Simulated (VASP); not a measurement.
SrVO$_{3}$ (cubic perovskite): the bulk modulus from VASP (plane waves, PAW) at several levels of theory. Static lattice, third-order Birch-Murnaghan fit over five volumes.

```tsv
level	bulk modulus (GPa)
LDA	217
PBE	180
PBEsol	199
SCAN	207
r2SCAN	201
```

The cell of the LDA run:

SrVO3 is taken in the cubic space group Pm-3m (No. 221), the cubic perovskite structure, Pearson symbol cP5. Conventional cell: a = b = c = 3.7823 Å, α = β = γ = 90.00°. Sr on 1a is surrounded by 12 O at 2.674 Å (cuboctahedral). V on 1b sees 6 O at 1.891 Å (octahedral). O on 3c sees 2 V at 1.891 Å and 4 Sr at 2.674 Å (octahedral). (Neighbours: up to the widest gap in distance over summed covalent radii, below 1.35, at either atom; cation-cation and far metal-metal contacts left out.)

Only levels that ran to the end are used. Left out are those held back, those with too coarse a band path, GW runs whose mesh misses a band edge, hybrids' fits of cells that aren't cubic and levels without matching references; a question may draw on a part of the rest.

The compound is SrVO3 in the cubic perovskite structure.
